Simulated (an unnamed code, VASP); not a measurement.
# LiBr in two plane-wave programs, part 2 of 3

Wanted: the spread between two codes on one cell, functional and k mesh. The cell is taken from a series of runs on this material, whose earlier steps may have relaxed, scaled, displaced or heated it; both programs get it as it stands.

VASP 6.6.1 and the unnamed code.

So far: Set-up; the unnamed code: zone-centre phonons, PBEsol.

## (3) VASP: zone-centre phonons, PBEsol

Level of this step: PBEsol; plane waves and PAW (Br, Li_sv) (VASP).

The same cell, functional and mesh now go to VASP, with its own data sets.

Lines of VASP's logs that name or quote its potential files are left out.

Contents of INCAR:

```
SYSTEM = LiBr
PREC = Accurate
ENCUT = 750
EDIFF = 1E-08
NELM = 120
ISMEAR = 0
SIGMA = 0.01
LREAL = .FALSE.
ALGO = Normal
GGA = PS
NBANDS = 16
LORBIT = 11
LWAVE = .FALSE.
LCHARG = .FALSE.
ISIF = 2
IBRION = 8
LASPH = .TRUE.
GGA_COMPAT = .FALSE.
EFERMI = MIDGAP
NELMDL = -8
KPAR = 2
```

Contents of POSCAR:

```
LiBr
1.0
    2.6254756881      2.6254756881      0.0000000000
   -2.6254756881      2.6254756881      0.0000000000
    0.0000000000      0.0000000000     29.3000260000
Br Li
2 2
Direct
    0.5000000000      0.5000000000      0.2184686586
    0.0000000000      0.0000000000      0.3190735265
    0.0000000000      0.0000000000      0.2308549180
    0.5000000000      0.5000000000      0.3066872671
```

Contents of KPOINTS:

```
Automatic mesh
0
Gamma
8 8 1
0 0 0
```

PAW data sets: Br and Li_sv (PBE family, release 64).

Launch:

```
$ mpirun -np 2 vasp_std
```

What it wrote:

```text
[banner, memory and clock lines left out]
running    2 mpi-ranks, on    1 nodes
 distrk:  each k-point on    1 cores,    2 groups
 distr:  one band on    1 cores,    1 groups

 POSCAR found type information on POSCAR BrLi
 POSCAR found :  2 types and       4 ions
|                                                                             |
|               ----> ADVICE to this user running VASP <----                  |
|                                                                             |
|     You enforced a specific xc type in the INCAR file but a different       |
|     [... a line on the potential file left out ...]
|     I HOPE YOU KNOW WHAT YOU ARE DOING!                                     |
|                                                                             |

 LDA part: xc-table for (Slater+PW92), standard interpolation
 POSCAR, INCAR and KPOINTS ok, starting setup
 FFT: planning ... GRIDC
 FFT: planning ... GRID_SOFT
 FFT: planning ... GRID
 WAVECAR not read
 entering main loop
       N       E                     dE             d eps       ncg     rms          rms(c)
DAV:   1     0.175969920159E+03    0.17597E+03   -0.85374E+03   504   0.117E+03
DAV:   2     0.198396075012E+02   -0.15613E+03   -0.14618E+03   768   0.204E+02
DAV:   3    -0.955925703473E+01   -0.29399E+02   -0.29299E+02   512   0.900E+01
DAV:   4    -0.138266244537E+02   -0.42674E+01   -0.42459E+01   960   0.312E+01
DAV:   5    -0.139657062230E+02   -0.13908E+00   -0.13903E+00   624   0.762E+00
DAV:   6    -0.139730585068E+02   -0.73523E-02   -0.73520E-02   840   0.157E+00
DAV:   7    -0.139731913428E+02   -0.13284E-03   -0.13283E-03   760   0.227E-01
DAV:   8    -0.139731958117E+02   -0.44689E-05   -0.44683E-05   832   0.304E-02    0.346E+00
DAV:   9    -0.137514827963E+02    0.22171E+00   -0.28163E-01   656   0.256E+00    0.180E+00
DAV:  10    -0.136740681146E+02    0.77415E-01   -0.24808E-01   696   0.240E+00    0.654E-01
DAV:  11    -0.136669733215E+02    0.70948E-02   -0.29692E-02   768   0.998E-01    0.173E-01
DAV:  12    -0.136672834071E+02   -0.31009E-03   -0.12850E-03   688   0.218E-01    0.107E-01
DAV:  13    -0.136658649739E+02    0.14184E-02   -0.46248E-03   704   0.340E-01    0.766E-02
DAV:  14    -0.136662944958E+02   -0.42952E-03   -0.49106E-04   656   0.117E-01    0.714E-02
[...]
DAV:  22    -0.136693458224E+02   -0.19424E-04   -0.61296E-07   624   0.294E-03    0.252E-03
DAV:  23    -0.136693585614E+02   -0.12739E-04   -0.32322E-07   608   0.251E-03    0.319E-03
DAV:  24    -0.136693629877E+02   -0.44263E-05   -0.36039E-08   592   0.125E-03    0.121E-03
DAV:  25    -0.136693642717E+02   -0.12840E-05   -0.55396E-09   520   0.643E-04    0.466E-04
DAV:  26    -0.136693647667E+02   -0.49502E-06    0.43317E-09   528   0.287E-04    0.404E-04
DAV:  27    -0.136693649146E+02   -0.14786E-06    0.55667E-09   520   0.181E-04    0.862E-05
DAV:  28    -0.136693649517E+02   -0.37155E-07    0.60583E-09   552   0.959E-05    0.251E-05
DAV:  29    -0.136693649613E+02   -0.95977E-08    0.62305E-09   544   0.534E-05
   1 F= -.13669365E+02 E0= -.13669365E+02  d E =0.000000E+00
 Linear response reoptimize wavefunctions to high precision
DAV:   1    -0.136693649672E+02   -0.58517E-08    0.62385E-09   464   0.339E-05
DAV:   2    -0.136693649672E+02    0.34561E-10    0.62686E-09   568   0.205E-05
DAV:   3    -0.136693649672E+02   -0.32742E-10    0.62887E-09   480   0.140E-05
 Linear response DOF=           4
 Linear response progress:
  Degree of freedom:   1/  4
       N       E                     dE             d eps       ncg     rms          rms(c)
RMM:   1    -0.137352593300E+00   -0.13735E+00    0.71863E-02  1528   0.179E+00
RMM:   2    -0.137817610313E+00   -0.46502E-03   -0.28003E-03  1355   0.284E-01    0.549E-02
RMM:   3    -0.138331875317E+00   -0.51427E-03   -0.65308E-04  1520   0.104E-01    0.316E-02
RMM:   4    -0.138858901661E+00   -0.52703E-03   -0.22085E-04  1579   0.665E-02    0.103E-02
RMM:   5    -0.138832255588E+00    0.26646E-04   -0.44995E-05  1676   0.278E-02    0.977E-03
RMM:   6    -0.138835471415E+00   -0.32158E-05   -0.87750E-06  1626   0.134E-02    0.429E-03
RMM:   7    -0.138871833269E+00   -0.36362E-04    0.40434E-06  1625   0.760E-03    0.258E-03
RMM:   8    -0.138873680846E+00   -0.18476E-05   -0.10835E-05  1713   0.331E-03    0.855E-04
RMM:   9    -0.138875843212E+00   -0.21624E-05    0.85228E-06  1683   0.201E-03    0.186E-03
RMM:  10    -0.138873605830E+00    0.22374E-05   -0.11980E-05  1734   0.968E-04    0.523E-04
RMM:  11    -0.138873968197E+00   -0.36237E-06    0.48987E-06  1726   0.557E-04    0.288E-05
RMM:  12    -0.138873863352E+00    0.10485E-06    0.19767E-06  1794   0.285E-04    0.133E-04
RMM:  13    -0.138874061696E+00   -0.19834E-06    0.14361E-06  1750   0.159E-04    0.339E-05
RMM:  14    -0.138874036445E+00    0.25251E-07   -0.26524E-07  1749   0.902E-05    0.143E-05
RMM:  15    -0.138874039041E+00   -0.25960E-08   -0.21025E-07  1758   0.544E-05    0.164E-05
RMM:  16    -0.138874037976E+00    0.10653E-08   -0.23557E-07  1686   0.350E-05    0.870E-06
RMM:  17    -0.138874036486E+00    0.14897E-08   -0.63850E-08  1693   0.239E-05    0.956E-07
 first order change of Fermi-energy  -0.27311E-04
 force on displaced ion       1 direction 1 :  -1.481   0.000   0.002
 Linear response progress:
  Degree of freedom:   2/  4
       N       E                     dE             d eps       ncg     rms          rms(c)
RMM:   1    -0.181493680405E+00   -0.18149E+00    0.72041E-02  1052   0.175E+00
RMM:   2    -0.181387878804E+00    0.10580E-03   -0.29577E-03  1037   0.281E-01    0.445E-02
RMM:   3    -0.181656741327E+00   -0.26886E-03   -0.65234E-04  1137   0.998E-02    0.219E-02
RMM:   4    -0.181808875555E+00   -0.15213E-03   -0.21384E-04  1168   0.563E-02    0.150E-02
RMM:   5    -0.181781615385E+00    0.27260E-04   -0.52726E-05  1223   0.235E-02    0.147E-02
RMM:   6    -0.181755721285E+00    0.25894E-04   -0.21534E-05  1160   0.129E-02    0.821E-03
RMM:   7    -0.181676446525E+00    0.79275E-04   -0.35833E-05  1076   0.157E-02    0.539E-03
RMM:   8    -0.181678038917E+00   -0.15924E-05   -0.17582E-05  1192   0.473E-03    0.341E-03
RMM:   9    -0.181655165034E+00    0.22874E-04   -0.62003E-06  1091   0.418E-03    0.179E-03
RMM:  10    -0.181645173915E+00    0.99911E-05   -0.18748E-05  1220   0.221E-03    0.204E-03
RMM:  11    -0.181642532782E+00    0.26411E-05   -0.10942E-05  1162   0.168E-03    0.230E-04
RMM:  12    -0.181641825212E+00    0.70757E-06   -0.60112E-06  1260   0.936E-04    0.441E-04
RMM:  13    -0.181640061762E+00    0.17634E-05   -0.86238E-06  1094   0.112E-03    0.606E-04
RMM:  14    -0.181639615551E+00    0.44621E-06   -0.66871E-06  1224   0.543E-04    0.235E-04
[...]
RMM:  22    -0.181638503973E+00    0.27072E-07   -0.85307E-07  1204   0.271E-05    0.457E-06
RMM:  23    -0.181638482855E+00    0.21119E-07   -0.63235E-07  1259   0.198E-05    0.263E-06
RMM:  24    -0.181638468139E+00    0.14716E-07   -0.45024E-07  1201   0.158E-05    0.221E-06
RMM:  25    -0.181638458376E+00    0.97631E-08   -0.32879E-07  1169   0.139E-05    0.676E-07
RMM:  26    -0.181638449486E+00    0.88893E-08   -0.24259E-07  1081   0.118E-05    0.257E-07
RMM:  27    -0.181638442287E+00    0.71996E-08   -0.18416E-07  1025   0.107E-05    0.225E-07
RMM:  28    -0.181638437738E+00    0.45494E-08   -0.14077E-07   972   0.982E-06    0.378E-07
RMM:  29    -0.181638434335E+00    0.34023E-08   -0.98104E-08   951   0.933E-06    0.293E-07
 first order change of Fermi-energy   0.56854E+00
 force on displaced ion       1 direction 3 :   0.000   0.000  -2.717
 Linear response progress:
  Degree of freedom:   3/  4
       N       E                     dE             d eps       ncg     rms          rms(c)
RMM:   1    -0.156908300740E+00   -0.15691E+00    0.22150E+00   797   0.183E+01
RMM:   2    -0.160274270852E+00   -0.33660E-02   -0.20801E-02  1358   0.907E-01    0.118E-01
RMM:   3    -0.160206973465E+00    0.67297E-04   -0.37464E-03  1519   0.358E-01    0.640E-02
RMM:   4    -0.160001904748E+00    0.20507E-03   -0.75441E-04  1535   0.182E-01    0.636E-03
RMM:   5    -0.160100863605E+00   -0.98959E-04   -0.19664E-04  1659   0.682E-02    0.296E-03
RMM:   6    -0.160244817847E+00   -0.14395E-03   -0.11508E-04  1672   0.459E-02    0.188E-03
RMM:   7    -0.160391593804E+00   -0.14678E-03   -0.77421E-05  1646   0.357E-02    0.484E-04
RMM:   8    -0.160407577419E+00   -0.15984E-04   -0.65968E-05  1728   0.241E-02    0.430E-04
RMM:   9    -0.160412383662E+00   -0.48062E-05   -0.32891E-05  1757   0.193E-02    0.415E-04
RMM:  10    -0.160408997523E+00    0.33861E-05   -0.38732E-05  1718   0.163E-02    0.620E-04
RMM:  11    -0.160415691681E+00   -0.66942E-05   -0.29397E-05  1702   0.139E-02    0.585E-04
RMM:  12    -0.160422680165E+00   -0.69885E-05   -0.26559E-05  1712   0.122E-02    0.583E-04
RMM:  13    -0.160426112472E+00   -0.34323E-05   -0.22537E-05  1619   0.108E-02    0.551E-04
 first order change of Fermi-energy  -0.12284E-04
 force on displaced ion       3 direction 1 :  -1.168   0.000   0.000
 Linear response progress:
  Degree of freedom:   4/  4
       N       E                     dE             d eps       ncg     rms          rms(c)
RMM:   1    -0.159587772221E+00   -0.15959E+00    0.14514E+00   717   0.151E+01
RMM:   2    -0.164241932520E+00   -0.46542E-02   -0.20383E-02   953   0.879E-01    0.120E-01
RMM:   3    -0.164117922113E+00    0.12401E-03   -0.40585E-03  1033   0.373E-01    0.637E-02
RMM:   4    -0.163893776499E+00    0.22415E-03   -0.85662E-04  1077   0.192E-01    0.114E-02
RMM:   5    -0.163970374539E+00   -0.76598E-04   -0.41828E-04  1171   0.103E-01    0.520E-03
RMM:   6    -0.164155567444E+00   -0.18519E-03   -0.21156E-04  1156   0.686E-02    0.295E-03
RMM:   7    -0.164288806977E+00   -0.13324E-03   -0.15691E-04  1184   0.336E-02    0.119E-03
RMM:   8    -0.164338209909E+00   -0.49403E-04   -0.14654E-04  1196   0.238E-02    0.652E-04
RMM:   9    -0.164336941120E+00    0.12688E-05   -0.14620E-04  1203   0.184E-02    0.380E-04
RMM:  10    -0.164332400180E+00    0.45409E-05   -0.13847E-04  1163   0.161E-02    0.254E-04
RMM:  11    -0.164328281138E+00    0.41190E-05   -0.13274E-04  1218   0.134E-02    0.309E-04
RMM:  12    -0.164328993509E+00   -0.71237E-06   -0.76714E-05  1231   0.111E-02    0.384E-04
RMM:  13    -0.164329412683E+00   -0.41917E-06   -0.11704E-04  1237   0.968E-03    0.514E-04
RMM:  14    -0.164330075455E+00   -0.66277E-06   -0.90738E-05  1115   0.887E-03    0.441E-04
RMM:  15    -0.164333577463E+00   -0.35020E-05   -0.65942E-05  1124   0.836E-03    0.349E-04
RMM:  16    -0.164335171779E+00   -0.15943E-05   -0.55188E-05  1152   0.760E-03    0.303E-04
RMM:  17    -0.164339702152E+00   -0.45304E-05   -0.39834E-05  1135   0.720E-03    0.285E-04
RMM:  18    -0.164339678911E+00    0.23241E-07   -0.80178E-08  1143   0.674E-03    0.314E-04
 first order change of Fermi-energy  -0.23658E+00
 force on displaced ion       3 direction 3 :   0.000   0.000  -2.013
 Linear response finished
```

(Part 2 of 3 ends here.)

[Lines on the potential files, build, host, timing and source positions are cut from VASP's logs without a mark.]

[Logs are printed without paths, hosts, clocks, repeated set-up lines and the standing remarks that a program may print on its own settings, such as how far it seeks lower states.]

[Hosts, paths, dates, database ids (printed as entryN), source tags and the programs' standing remarks are cut or masked in the printed files.]

[VASP runs that did not converge can be left out without a line of their own.]
